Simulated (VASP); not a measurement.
OSZICAR of a VASP run on ZnSiP2 (chalcopyrite):

File OSZICAR:
```
       N       E                     dE             d eps       ncg     rms          rms(c)
DAV:   1     0.363478062448E+03    0.36348E+03   -0.23368E+04  1860   0.181E+03
DAV:   2     0.449133192118E+01   -0.35899E+03   -0.34977E+03  1917   0.398E+02
DAV:   3    -0.341650937012E+02   -0.38656E+02   -0.37980E+02  2219   0.126E+02
DAV:   4    -0.353697022447E+02   -0.12046E+01   -0.12003E+01  2239   0.229E+01
DAV:   5    -0.353966719003E+02   -0.26970E-01   -0.26957E-01  2283   0.348E+00    0.180E+01
DAV:   6    -0.331457088728E+02    0.22510E+01   -0.83517E+00  2353   0.909E+01    0.127E+01
DAV:   7    -0.330267340343E+02    0.11897E+00   -0.57333E+00  2151   0.225E+01    0.681E+00
DAV:   8    -0.330200030961E+02    0.67309E-02   -0.18711E-01  2474   0.306E+00    0.247E+00
DAV:   9    -0.330089988035E+02    0.11004E-01   -0.56866E-02  2358   0.457E+00    0.374E-01
DAV:  10    -0.330074870275E+02    0.15118E-02   -0.12251E-02  2893   0.154E+00    0.208E-01
DAV:  11    -0.330078135531E+02   -0.32653E-03   -0.23390E-03  2190   0.338E-01    0.106E-01
DAV:  12    -0.330077545758E+02    0.58977E-04   -0.27310E-04  2231   0.103E-01    0.589E-02
DAV:  13    -0.330077235121E+02    0.31064E-04   -0.17612E-04  2704   0.911E-02    0.375E-02
DAV:  14    -0.330077251324E+02   -0.16203E-05   -0.10424E-04  2506   0.810E-02    0.326E-02
DAV:  15    -0.330077238809E+02    0.12515E-05   -0.25961E-05  2099   0.257E-02    0.187E-02
DAV:  16    -0.330077235613E+02    0.31964E-06   -0.18047E-06  1348   0.935E-03
   1 F= -.34625669E+00 E0= -.34625669E+00  d E =-.346257E+00
```

### Question
Which electronic solver shows in the log?

### Answer
It is blocked Davidson (ALGO = Normal, or the opening steps of other solvers). The INCAR had ALGO = Normal.

### Question
Can the final energy be trusted as converged?

### Answer
The run converged. It stopped with EDIFF = 1E-6, NELM = 100, NSW = 40 and EDIFFG = -0.02 after 1 ionic step (PBE GGA, plane waves, VASP's PBE PAW potentials (set 64)).

The compound is ZnSiP2 in the chalcopyrite structure. This run, like the relaxation before it, is under an external pressure of 45 GPa (PSTRESS = 450), so F and E0 in the last line are the enthalpy E + PV (-0.346 eV), while the energy itself is -33.008 eV.
